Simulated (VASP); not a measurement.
Level of theory: RPBE GGA, VASP's PBE PAW potentials (set 64) (plane waves; VASP).

VASP ran on this input.

### POSCAR
```
TlCl
1.0
  4.0391241880   0.0000000000   0.0000000000
  0.0000000000   4.0391241880   0.0000000000
  0.0000000000   0.0000000000   4.0391241880
Tl Cl
1 1
Cartesian
  0.0000000000   0.0000000000   0.0000000000
  2.0195620940   2.0195620940   2.0195620940
```

**INCAR**
```
# general
SYSTEM  = TlCl
PREC    = Accurate
ENCUT   = 520   # plane-wave cut-off (eV)
LREAL   = .FALSE.   # projection in real space or not
LASPH   = .TRUE.   # aspherical one-centre terms

# electronic loop
EDIFF   = 1E-6
NELM    = 100   # most electronic steps
ALGO    = Normal   # blocked Davidson
LMAXMIX = 4   # l cut-off of mixed one-centre charges

# smearing
ISMEAR  = 0
SIGMA   = 0.05

# functional
GGA     = RP   # RPBE

# ions
IBRION  = 2   # conjugate gradients
NSW     = 60   # most ionic steps
ISIF    = 3
EDIFFG  = -0.01   # ionic stop

# output
LWAVE   = .FALSE.
LCHARG  = .FALSE.
```

File KPOINTS:
```
K-points
0
G
6 6 6
```

POTCAR, in this order: Tl_d Cl (PBE.64 set). Program: vasp_std.

Question: What will the output report for the number of irreducible k-points (NKPTS), largest plane-wave count, number of space-group operations, FFT grid (NGX, NGY, NGZ)?

Answer: 
```
Item                                           Value
--------------------------------------  ------------
number of irreducible k-points (NKPTS)            20
largest plane-wave count                        1800
number of space-group operations                  48
FFT grid (NGX, NGY, NGZ)                30 × 30 × 30
```

The compound is TlCl in the CsCl type structure. It was relaxed first, which changed the volume by +16 %. The start is the result of an earlier pass.
